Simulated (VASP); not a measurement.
Method: PBE GGA, VASP's PBE PAW potentials (set 64) (plane waves; VASP).

Input for VASP

### KPOINTS
```
k-points along high-symmetry lines
10
Line-mode
Reciprocal
  0.000000   0.000000   0.000000 ! GAMMA
 -0.000000   0.000000   0.500000 ! X

 -0.000000   0.000000   0.500000 ! X
  0.250000   0.250000   0.250000 ! P

  0.250000   0.250000   0.250000 ! P
  0.000000   0.500000  -0.000000 ! N

  0.000000   0.500000  -0.000000 ! N
  0.000000   0.000000   0.000000 ! GAMMA

  0.000000   0.000000   0.000000 ! GAMMA
  0.500000   0.500000  -0.500000 ! M

  0.500000   0.500000  -0.500000 ! M
  0.357770   0.642230  -0.357770 ! S

 -0.357770   0.357770   0.357770 ! S_0
  0.000000   0.000000   0.000000 ! GAMMA

 -0.000000   0.000000   0.500000 ! X
 -0.215539   0.215539   0.500000 ! R

  0.500000   0.500000  -0.215539 ! G
  0.500000   0.500000  -0.500000 ! M
```

POSCAR:
```
In
3.437690
 -0.4779635402   0.4779635402   0.7369541686
  0.4779635402  -0.4779635402   0.7369541686
  0.4779635402   0.4779635402  -0.7369541686
In
1
Cart
  0.0000000000   0.0000000000   1.4739083373
```

### INCAR
```
SYSTEM = In
PREC = Accurate
ENCUT = 400
EDIFF = 1E-7
NELM = 100
ALGO = Normal
LREAL = .FALSE.
LASPH = .TRUE.
ISMEAR = 0
SIGMA = 0.05
GGA = PE
LMAXMIX = 4
LWAVE = .FALSE.
LCHARG = .FALSE.
LORBIT = 11
ICHARG = 11
```

POTCAR, in this order: In_d (PBE.64 set). Program: vasp_std. Read from the step before: CHGCAR.

What VASP printed:

### OSZICAR
```
       N       E                     dE             d eps       ncg     rms          rms(c)
DAV:   1     0.646488266033E+02    0.64649E+02   -0.56691E+03  1816   0.136E+03
DAV:   2     0.506509485571E+00   -0.64142E+02   -0.63115E+02  1828   0.256E+02
DAV:   3    -0.193506443578E+01   -0.24416E+01   -0.24354E+01  2132   0.617E+01
DAV:   4    -0.198665691199E+01   -0.51592E-01   -0.51582E-01  2350   0.878E+00
DAV:   5    -0.198895864496E+01   -0.23017E-02   -0.23016E-02  2310   0.146E+00
DAV:   6    -0.198911565914E+01   -0.15701E-03   -0.15701E-03  2534   0.277E-01
DAV:   7    -0.198911661475E+01   -0.95562E-06   -0.95554E-06  2288   0.236E-02
DAV:   8    -0.198911662644E+01   -0.11685E-07   -0.11407E-07  1762   0.287E-03
   1 F= -.19891166E+01 E0= -.19888388E+01  d E =-.555731E-03
```

OUTCAR:
```
 val. band max:        6.0629466003   @ k =   0.0000   0.3889   0.0000

 cond. band min:       6.1327892609   @ k =   0.5000   0.5000  -0.2788



 k-point     1 :       0.0000    0.0000    0.0000
  band No.  band energies     occupation
      1      -7.6400      2.00000
      2      -7.5292      2.00000
      3      -7.5292      2.00000
      4      -7.4745      2.00000
      5      -7.3628      2.00000
      6      -2.2157      2.00000
      7      17.1688      0.00000
      8      17.1688      0.00000
      9      17.3306      0.00000
     10      18.5290      0.00000

 k-point     2 :       0.0000    0.0000    0.0556
  band No.  band energies     occupation
      1      -7.6276      2.00000
      2      -7.5356      2.00000
      3      -7.5225      2.00000
      4      -7.4710      2.00000
      5      -7.3682      2.00000
      6      -2.1238      2.00000
      7      16.5646      0.00000
      8      16.7543      0.00000
      9      16.8075      0.00000
     10      18.0364      0.00000

 k-point     3 :       0.0000    0.0000    0.1111
  band No.  band energies     occupation
      1      -7.5914      2.00000
      2      -7.5540      2.00000
      3      -7.5030      2.00000
      4      -7.4629      2.00000
      5      -7.3821      2.00000
      6      -1.8471      2.00000
      7      15.4111      0.00000
      8      15.6483      0.00000
      9      15.9869      0.00000
     10      17.1938      0.00000

 k-point     4 :       0.0000    0.0000    0.1667
  band No.  band energies     occupation
      1      -7.5823      2.00000
      2      -7.5349      2.00000
      3      -7.4724      2.00000
      4      -7.4641      2.00000
      5      -7.3926      2.00000
      6      -1.3829      2.00000
      7      14.2170      0.00000
      8      14.5061      0.00000
      9      15.0056      0.00000
     10      16.3939      0.00000

 k-point     5 :       0.0000    0.0000    0.2222
  band No.  band energies     occupation
...
```

The density is held fixed in this step, so its total energy and stress have no physical meaning. Unless said otherwise, spin-orbit coupling is left out, though it shifts the bands of the heavy elements here.

The crystal is In in the bct structure, a metal. The "val. band max" and "cond. band min" that VASP prints are only levels at sampled points of the path on either side of the Fermi level that this run finds from the path's points alone, and their difference is no band gap. The metal's true Fermi level comes from the self-consistent run on a full mesh. It was relaxed first.
